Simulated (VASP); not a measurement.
# HgTe (F-43m) in VASP: a series of runs

The runs below take HgTe through single point, with r2SCAN.

Everything below comes from runs of VASP 6.6.1. Logs are shortened: lines on timing, memory, paths and dates and some standing lists are left out, and cuts for length are marked.

## 1. The cell of the first run

The structure is cubic, space group F-43m (No. 216). The conventional cell has a = 6.462 Å, b = 6.462 Å, c = 6.462 Å, α = 90.00°, β = 90.00°, γ = 90.00°. Hg (site symmetry -43m) has 4 Te at 2.80 Å within 3.7 Å. Within 3.7 Å of Te (site symmetry -43m) lie 4 Hg at 2.80 Å.

## 2. Single point, r2SCAN

The input, POSCAR:

```
HgTe
1.0
    0.0000000000      3.2310000000      3.2310000000
    3.2310000000      0.0000000000      3.2310000000
    3.2310000000      3.2310000000      0.0000000000
Hg Te
1 1
Direct
    0.0000000000      0.0000000000      0.0000000000
    0.2500000000      0.2500000000      0.2500000000
```

The input, INCAR.step1:

```
SYSTEM = HgTe
ALGO     = Normal         ! electronic algorithm
EDIFF    = 1E-4           ! SCF threshold, eV
ENCUT    = 520            ! plane-wave cutoff, eV
GGA      = PE             ! functional
ISMEAR   = 0              ! smearing method
LASPH    = .True.         ! aspherical terms in the spheres
LCHARG   = .False.        ! write CHGCAR
LREAL    = .False.        ! projectors in reciprocal space
LWAVE    = .True.         ! write WAVECAR
NBANDS   = 16             ! bands
NELM     = 100            ! most SCF steps
PREC     = Accurate       ! precision mode
SIGMA    = 0.1            ! smearing width, eV
```

The input, INCAR.step2:

```
SYSTEM = HgTe
ALGO     = Normal         ! electronic algorithm
EDIFF    = 1E-7           ! SCF threshold, eV
ENCUT    = 520            ! plane-wave cutoff, eV
ISIF     = 2              ! what is computed and relaxed
ISMEAR   = 0              ! smearing method
ISTART   = 1            
LASPH    = .True.         ! aspherical terms in the spheres
LCHARG   = .True.         ! write CHGCAR
LELF     = .True.         ! ELF
LMIXTAU  = .True.       
LREAL    = .False.        ! projectors in reciprocal space
LVHAR    = .True.       
LWAVE    = .False.        ! write WAVECAR
METAGGA  = R2SCAN         ! meta-GGA
NBANDS   = 16             ! bands
NELM     = 100            ! most SCF steps
PREC     = Accurate       ! precision mode
SIGMA    = 0.1            ! smearing width, eV
```

The input, KPOINTS:

```
k-points
0
Gamma
  6 6 6
  0 0 0
```

Potentials or basis: VASP PAW PBE potentials, release 64 (Hg, Te).

Started as:

```bash
> cat potpaw_PBE.64/Hg/POTCAR potpaw_PBE.64/Te/POTCAR > POTCAR
> cp INCAR.step1 INCAR
> mpirun -np 1 vasp_std > vasp.out
> cp INCAR.step2 INCAR
> mpirun -np 1 vasp_std > vasp.out
```

OUTCAR:

```text
SYSTEM = HgTe
   EDIFF = 1E-7
   ENCUT = 520
   ISIF = 2
   ISMEAR = 0
   ISTART = 1
   LASPH = .True.
   LREAL = .False.
   METAGGA = R2SCAN
   NELM = 100
   PREC = Accurate

 ion  position               nearest neighbor table
   1  0.000  0.000  0.000-   2 2.80   2 2.80   2 2.80   2 2.80
   2  0.250  0.250  0.250-   1 2.80   1 2.80   1 2.80   1 2.80

  LATTYP: Found a face centered cubic cell.
 ALAT       =     6.4620000000

  Lattice vectors:

 A1 = (   0.0000000000,   3.2310000000,   3.2310000000)
 A2 = (   3.2310000000,   0.0000000000,   3.2310000000)
 A3 = (   3.2310000000,   3.2310000000,   0.0000000000)

Analysis of symmetry for initial positions (statically):
=====================================================================
 Subroutine PRICEL returns:
 Original cell was already a primitive cell.

 Routine SETGRP: Setting up the symmetry group for a
 face centered cubic supercell.

 Subroutine GETGRP returns: Found 24 space group operations
 (whereof 24 operations were pure point group operations)
 out of a pool of 48 trial point group operations.

The static configuration has the point symmetry T_d .

Analysis of symmetry for dynamics (positions and initial velocities):
=====================================================================
 Subroutine PRICEL returns:
 Original cell was already a primitive cell.

 Routine SETGRP: Setting up the symmetry group for a
 face centered cubic supercell.

 Subroutine GETGRP returns: Found 24 space group operations
 (whereof 24 operations were pure point group operations)
 out of a pool of 48 trial point group operations.

The dynamic configuration has the point symmetry T_d .

 Subroutine INISYM returns: Found 24 space group operations
 (whereof 24 operations are pure point group operations),
 and found     1 'primitive' translations

----------------------------------------------------------------------------------------

                                     Primitive cell

  volume of cell :      67.4592

  direct lattice vectors                    reciprocal lattice vectors
     0.000000000  3.231000000  3.231000000    -0.154750851  0.154750851  0.154750851
     3.231000000  0.000000000  3.231000000     0.154750851 -0.154750851  0.154750851
     3.231000000  3.231000000  0.000000000     0.154750851  0.154750851 -0.154750851

  length of vectors
     4.569324020  4.569324020  4.569324020     0.268036337  0.268036337  0.268036337

  position of ions in fractional coordinates (direct lattice)
     0.000000000  0.000000000  0.000000000
     0.250000000  0.250000000  0.250000000

  ion indices of the primitive-cell ions
   primitive index   ion index
                 1           1
                 2           2

----------------------------------------------------------------------------------------

 KPOINTS: k-points

Automatic generation of k-mesh.
 Grid dimensions read from file:
 generate k-points for:    6    6    6

 Generating k-lattice:

  Cartesian coordinates                     Fractional coordinates (reciprocal lattice)
    -0.025791809  0.025791809  0.025791809     0.166666667  0.000000000  0.000000000
     0.025791809 -0.025791809  0.025791809     0.000000000  0.166666667  0.000000000
     0.025791809  0.025791809 -0.025791809     0.000000000  0.000000000  0.166666667

  Length of vectors
     0.044672723  0.044672723  0.044672723

  Shift w.r.t. Gamma in fractional coordinates (k-lattice)
     0.000000000  0.000000000  0.000000000

 Subroutine IBZKPT returns following result:
 ===========================================

 Found     16 irreducible k-points:

 Following reciprocal coordinates:
            Coordinates               Weight
  0.000000  0.000000  0.000000      1.000000
  0.166667  0.000000  0.000000      8.000000
  0.333333  0.000000  0.000000      8.000000
  0.500000  0.000000  0.000000      4.000000
  0.166667  0.166667  0.000000      6.000000
  0.333333  0.166667  0.000000     24.000000
[... 8 lines left out ...]
 -0.333333  0.333333  0.166667     24.000000
 -0.333333  0.500000  0.166667     12.000000
   k-points           NKPTS =     16   k-points in BZ     NKDIM =     16   number of bands    NBANDS=     16
   number of dos      NEDOS =    301   number of ions     NIONS =      2
   total plane-waves  NPLWV =  46656
   dimension x,y,z NGX =    36 NGY =   36 NGZ =   36
   dimension x,y,z NGXF=    72 NGYF=   72 NGZF=   72
   ions per type =               1   1
   NGX,Y,Z   is equivalent  to a cutoff of  13.10, 13.10, 13.10 a.u.
   NGXF,Y,Z  is equivalent  to a cutoff of  26.20, 26.20, 26.20 a.u.
 SYSTEM =  HgTe
   PREC   = accura    normal or accurate (medium, high low for compatibility)
   ISTART =      1    job   : 0-new  1-cont  2-samecut
   ICHARG =      0    charge: 1-file 2-atom 10-const
   ISPIN  =      1    spin polarized calculation?
   LNONCOLLINEAR =      F non collinear calculations
   LSORBIT =      F    spin-orbit coupling
   LASPH  =      T    aspherical Exc in radial PAW
   ENCUT  =  520.0 eV  38.22 Ry    6.18 a.u.   8.50  8.50  8.50*2*pi/ulx,y,z
   NELM   =    100;   NELMIN=  2; NELMDL=  0     # of ELM steps
   EDIFF  = 0.1E-06   stopping-criterion for ELM
   LREAL  =      F    real-space projection
   EDIFFG = 0.1E-05   stopping-criterion for IOM
   NSW    =      0    number of steps for IOM
   IBRION =     -1    ionic relax: 0-MD 1-quasi-New 2-CG
   NFREE  =      0    steps in history (QN), initial steepest desc. (CG)
   ISIF   =      2    stress and relaxation
   ISYM   =      2    0-nonsym 1-usesym 2-fastsym
   POTIM  = 0.5000    time-step for ionic-motion
   TEBEG  =    0.0;   TEEND  =   0.0 temperature during run
   PSTRESS=    0.0 pullay stress
   NELECT =      18.0000    total number of electrons
   NUPDOWN=      -1.0000    fix difference up-down
   EMIN   =  10.00;   EMAX   =-10.00  energy-range for DOS
   EFERMI =   0.00;   METHOD = LEGACY
   ISMEAR =     0;   SIGMA  =   0.10  broadening in eV -4-tet -1-fermi 0-gaus
   EFERMI_NEDOS =   21; number of points for ismear=-14 and -15
   IALGO  =     38    algorithm
   IMIX   =      4    mixing-type and parameters
     AMIX     =   0.40;   BMIX     =  1.00
     AMIX_MAG =   1.60;   BMIX_MAG =  1.00
  volume/ion in A,a.u.               =      33.73       227.62
  Fermi-wavevector in a.u.,A,eV,Ry     =   1.053947  1.991671 15.113405  1.110804
  Thomas-Fermi vector in A             =   2.189088
   LORBIT       =      0    0 simple, 1 ext, 2 COOP (PROOUT), +10 PAW based schemes
   METAGGA = R2SCAN    functional components
   LHFCALC =     F    Hartree Fock is set to
   AEXX    =    0.0000 exact exchange contribution
   IVDW    =     0    specifies the selected vdW correction
   LEPSILON=     F    determine dielectric tensor
   LRPA    =     F    only Hartree local field effects (RPA)
 non-spin polarized calculation
 Gauss-broadening in eV      SIGMA  =   0.10
  energy-cutoff  :      520.00
  volume of cell :       67.46
 maximum number of plane-waves:      1853
 NGX is ok and might be reduce to    36
   NGX = 17   NGY = 17   NGZ = 17

 number of electron      18.0000001 magnetization

 Free energy of the ion-electron system (eV)
  ---------------------------------------------------
  ext. energy  EPLUGINS =         0.00000000
  ---------------------------------------------------
  free energy    TOTEN  =       -75.12636512 eV

  energy without entropy =      -75.12565088  energy(sigma->0) =      -75.12600800

 E-fermi :   2.9139     XC(G=0):  -9.3206

 val. band max:        2.8834390003   @ k =   0.0000   0.0000   0.0000
 cond. band min:       3.8356204197   @ k =   0.5000   0.0000   0.0000
 fundamental gap:      0.9521814193
 Fermi energy:         2.9138974753

 k-point     1 :       0.0000    0.0000    0.0000
  band No.  band energies     occupation
      1      -9.5327      2.00000
      2      -4.7691      2.00000
      3      -4.7691      2.00000
      4      -4.7691      2.00000
      5      -4.1943      2.00000
      6      -4.1943      2.00000
[... 8 lines left out ...]
     15      12.9236      0.00000
     16      12.9236      0.00000

 k-point     2 :       0.1667    0.0000    0.0000
  band No.  band energies     occupation
      1      -9.3925      2.00000
      2      -4.7306      2.00000
      3      -4.7306      2.00000
      4      -4.7059      2.00000
      5      -4.1970      2.00000
      6      -4.1970      2.00000
[... 8 lines left out ...]
     15      11.8916      0.00000
     16      11.8916      0.00000

 k-point     3 :       0.3333    0.0000    0.0000
  band No.  band energies     occupation
      1      -9.0913      2.00000
      2      -4.6630      2.00000
      3      -4.6630      2.00000
      4      -4.3916      2.00000
      5      -4.1876      2.00000
      6      -4.1876      2.00000
[... 8 lines left out ...]
     15      12.2321      0.00000
     16      12.2321      0.00000

 k-point     4 :       0.5000    0.0000    0.0000
  band No.  band energies     occupation
      1      -8.9297      2.00000
      2      -4.6360      2.00000
      3      -4.6360      2.00000
      4      -4.1728      2.00000
      5      -4.1728      2.00000
      6      -3.8713      2.00000
[... 8 lines left out ...]
     15      13.4746      0.00000
     16      13.4746      0.00000
[... 172 lines left out ...]
 k-point    14 :       0.5000    0.3333    0.1667
  band No.  band energies     occupation
      1      -8.8829      2.00000
      2      -4.5850      2.00000
      3      -4.5546      2.00000
      4      -4.3582      2.00000
      5      -4.1689      2.00000
      6      -4.0404      2.00000
[... 8 lines left out ...]
     15      13.6964      0.00000
     16      14.4894      0.00000

 k-point    15 :      -0.3333    0.3333    0.1667
  band No.  band energies     occupation
      1      -8.7733      2.00000
      2      -4.5570      2.00000
      3      -4.5217      2.00000
      4      -4.2472      2.00000
      5      -4.2051      2.00000
      6      -3.7018      2.00000
[... 8 lines left out ...]
     15      13.7967      0.00000
     16      14.4668      0.00000

 k-point    16 :      -0.3333    0.5000    0.1667
  band No.  band energies     occupation
      1      -8.7187      2.00000
      2      -4.5324      2.00000
      3      -4.4625      2.00000
      4      -4.3250      2.00000
      5      -4.1761      2.00000
      6      -3.5765      2.00000
[... 8 lines left out ...]
     15      14.3143      0.00000
     16      14.6232      0.00000

------------------------ aborting loop because EDIFF is reached ----------------------------------------

  FORCE on cell =-STRESS in cart. coord.  units (eV):
  Direction    XX          YY          ZZ          XY          YZ          ZX
  --------------------------------------------------------------------------------------
  -------------------------------------------------------------------------------------
  Total        1.0418655      1.0418655      1.0418655      0.0000000     -0.0000000      0.0000000
  in kB       24.7446541     24.7446541     24.7446541      0.0000000     -0.0000000      0.0000000
  external PRESSURE =      24.7446541 kB  Pullay stress =       0.0000000 kB

 VOLUME and BASIS-vectors are now :
 -----------------------------------------------------------------------------
  energy-cutoff  :      520.00
  volume of cell :       67.46
      direct lattice vectors                 reciprocal lattice vectors
     0.000000000  3.231000000  3.231000000    -0.154750851  0.154750851  0.154750851
     3.231000000  0.000000000  3.231000000     0.154750851 -0.154750851  0.154750851
     3.231000000  3.231000000  0.000000000     0.154750851  0.154750851 -0.154750851

 POSITION                                       TOTAL-FORCE (eV/Angst)
 -----------------------------------------------------------------------------------
      0.00000      0.00000      0.00000        -0.000000     -0.000000     -0.000000
      1.61550      1.61550      1.61550         0.000000      0.000000      0.000000
 -----------------------------------------------------------------------------------
    total drift:                                0.000000      0.000000      0.000000

  FREE ENERGIE OF THE ION-ELECTRON SYSTEM (eV)
  ---------------------------------------------------
  free  energy   TOTEN  =       -75.1263651249 eV

  energy  without entropy=      -75.1256508766  energy(sigma->0) =      -75.12600800
```

It took 37 s on 1 thread of Intel Xeon 6975P-C (Granite Rapids), shared host; peak memory 0.22 GiB.

What came out:

| Item | Value |
| --- | --- |
| Free energy | -75.1264 eV |
| Pressure | 2.5 GPa |
| Band gap on the k mesh | zero (filled and empty bands touch) |

Levels at points of the mesh, in eV from the Fermi level:
| k point | band 6 | band 7 | band 8 | band 9 | band 10 | band 11 | band 12 | band 13 |
| --- | --- | --- | --- | --- | --- | --- | --- | --- |
| (0.00, 0.00, 0.00) | -7.11 | -0.44 | -0.03 | -0.03 | -0.03 | 4.53 | 4.53 | 4.53 |
| (0.50, 0.00, 0.00) | -6.79 | -5.69 | -1.06 | -1.06 | 0.92 | 5.34 | 5.34 | 7.13 |
| (0.50, 0.50, 0.00) | -6.62 | -5.63 | -2.39 | -2.39 | 2.05 | 2.70 | 8.69 | 9.42 |

Caveat: semilocal functionals underestimate gaps, so a narrow gap can read as zero; the PAW data sets were made with another functional, which shifts forces and pressure a little; spin-orbit coupling is left out, which moves the levels of the heavy elements.

## 3. Single point, r2SCAN, non-collinear spin, zero start, spin-orbit coupling

This run uses another cell than the first one, of 35.51 Å³/atom.

The input, POSCAR:

```
HgTe
1.0
    0.0000000000      3.2869057341      3.2869057341
    3.2869057341      0.0000000000      3.2869057341
    3.2869057341      3.2869057341      0.0000000000
Hg Te
1 1
Direct
    0.0000000000      0.0000000000      0.0000000000
    0.2500000000      0.2500000000      0.2500000000
```

The input, INCAR.step1:

```
  ALGO = Normal
  EDIFF = 1E-4
  ENCUT = 520
  GGA = PE
  GGA_COMPAT = False
  ISMEAR = -1
  LASPH = True
  LCHARG = False
  LREAL = False
  LSORBIT = True
  LWAVE = True
  MAGMOM = 0 0 0 0 0 0
  NBANDS = 30
  NELM = 150
  PREC = Accurate
  SIGMA = 0.025
```

The input, INCAR.step2:

```
  ALGO = Normal
  EDIFF = 1E-6
  ENCUT = 520
  GGA_COMPAT = False
  ISIF = 2
  ISMEAR = -1
  ISTART = 1
  LASPH = True
  LCHARG = False
  LMIXTAU = True
  LORBIT = 11
  LORBMOM = True
  LREAL = False
  LSORBIT = True
  LWAVE = False
  MAGMOM = 0 0 0 0 0 0
  METAGGA = R2SCAN
  NBANDS = 30
  NELM = 150
  PREC = Accurate
  SIGMA = 0.025
```

The input, KPOINTS:

```
k-points
0
Gamma
  12 12 12
```

Potentials or basis: VASP PAW PBE potentials, release 64 (Hg, Te).

Started as:

```bash
> cat potpaw_PBE.64/Hg/POTCAR potpaw_PBE.64/Te/POTCAR > POTCAR
> cp INCAR.step1 INCAR
> mpirun -np 1 vasp_ncl > vasp.out
> cp INCAR.step2 INCAR
> mpirun -np 1 vasp_ncl > vasp.out
```

Run time: 17 min. Hardware: 1 thread of Intel Xeon 6975P-C (Granite Rapids), shared host; peak memory 0.7 GiB.

It converged, with:

```yaml
Free_energy: -75.5435 eV
Pressure: -0.2 GPa
Net_moment: 0.00 μB per cell
Valence_electrons_inside_the_program's_atomic_spheres: Hg 10.48; Te 3.39
```

Moments on the atoms (μB; x, y, z):
```
Hg  0.00 0.00 0.00
Te  0.00 0.00 0.00
```

Caveat: the PAW data sets were made with another functional, which shifts forces and pressure a little.

The gap in the log of VASP goes by the Fermi energy; the results here count the filled bands.